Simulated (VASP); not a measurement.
Output of a VASP run:

File OSZICAR:
```
       N       E                     dE             d eps       ncg     rms          rms(c)
DAV:   1     0.186381772524E+02    0.18638E+02   -0.40853E+03 23212   0.116E+03
DAV:   2    -0.615682054616E+01   -0.24795E+02   -0.23856E+02 22525   0.150E+02
DAV:   3    -0.647864310666E+01   -0.32182E+00   -0.32112E+00 25196   0.222E+01
DAV:   4    -0.648161412925E+01   -0.29710E-02   -0.29707E-02 25036   0.189E+00
DAV:   5    -0.648169314426E+01   -0.79015E-04   -0.79013E-04 25240   0.259E-01    0.961E+00
DAV:   6    -0.585294285902E+01    0.62875E+00   -0.17927E+01 23556   0.682E+01    0.649E+00
DAV:   7    -0.547597105098E+01    0.37697E+00   -0.32767E+00 23599   0.270E+01    0.177E+00
DAV:   8    -0.546239993745E+01    0.13571E-01   -0.15821E-02 32591   0.144E+00    0.929E-01
DAV:   9    -0.545984212113E+01    0.25578E-02   -0.18989E-03 32863   0.434E-01    0.248E-01
DAV:  10    -0.545921671873E+01    0.62540E-03   -0.92955E-04 32419   0.285E-01    0.372E-02
DAV:  11    -0.545921965031E+01   -0.29316E-05   -0.20224E-05 27968   0.568E-02    0.256E-02
DAV:  12    -0.545922023928E+01   -0.58897E-06   -0.89076E-07 13146   0.124E-02
   1 F= -.54592202E+01 E0= -.54593834E+01  d E =0.489491E-03  mag=     0.6039
```

OUTCAR:
```
------------------------ aborting loop because EDIFF is reached ----------------------------------------
  FORCE on cell =-STRESS in cart. coord.  units (eV):
  Direction    XX          YY          ZZ          XY          YZ          ZX
  --------------------------------------------------------------------------------------
  Total       -0.6124816     -0.4636096     -0.6263750      0.0000000      0.0000000      0.0000000
  in kB      -86.5984765    -65.5495363    -88.5628545      0.0000000      0.0000000      0.0000000
  external PRESSURE =     -80.2369558 kB  Pullay stress =       0.0000000 kB
  volume of cell :       11.33
      direct lattice vectors                 reciprocal lattice vectors
     0.000000000  1.755401000  1.797999000    -0.278530274  0.284835203  0.278086918
     1.795137000  0.000000000  1.797999000     0.278530274 -0.284835203  0.278086918
     1.795137000  1.755401000  0.000000000     0.278530274  0.284835203 -0.278086918
 POSITION                                       TOTAL-FORCE (eV/Angst)
 -----------------------------------------------------------------------------------
      0.00000      0.00000      0.00000         0.000000      0.000000      0.000000
 -----------------------------------------------------------------------------------
    total drift:                                0.000000     -0.000000     -0.000000
  FREE ENERGIE OF THE ION-ELECTRON SYSTEM (eV)
  ---------------------------------------------------
  free  energy   TOTEN  =        -5.4592202393 eV

  energy  without entropy=       -5.4597097303  energy(sigma->0) =       -5.45938340

 total charge

# of ion       s       p       d       tot
------------------------------------------
    1        0.480   0.462   8.296   9.238

 magnetization (x)

# of ion       s       p       d       tot
------------------------------------------
    1       -0.007  -0.024   0.651   0.620
```
(Selected blocks of OUTCAR.)

### POSCAR
```
Ni
1
    0.0000000000     1.7554010000     1.7979990000
    1.7951370000     0.0000000000     1.7979990000
    1.7951370000     1.7554010000     0.0000000000
Ni
1
Direct
  0.0000000000   0.0000000000   0.0000000000
```

Task: Write an INCAR and KPOINTS that could have produced this output.

Result: Several could match; the one computed here: the input of the run itself, PBE GGA, plane waves, VASP's PBE PAW potentials (set 64).

INCAR:
```
# general
SYSTEM   =  Ni
PREC     =  Accurate
ENCUT    =  400
LREAL    =  .FALSE.
LASPH    =  .TRUE.

# electronic loop
EDIFF    =  1E-6
NELM     =  100
ALGO     =  Normal
LMAXMIX  =  4

# smearing
ISMEAR   =  1
SIGMA    =  0.1

# functional
GGA      =  PE

# spin
ISPIN    =  2
MAGMOM   =  0.8

# ions
ISIF     =  2

# output
LWAVE    =  .FALSE.
LCHARG   =  .FALSE.
LORBIT   =  10
```

### KPOINTS
```
Automatic mesh
0
gamma
16 16 16
```

POTCAR, in this order: Ni (PBE.64 set). Program: vasp_std.

The compound is Ni in the fcc structure. The cell was not relaxed at this level, and the lattice is strained from cubic to face-centred orthorhombic (Fmmm).
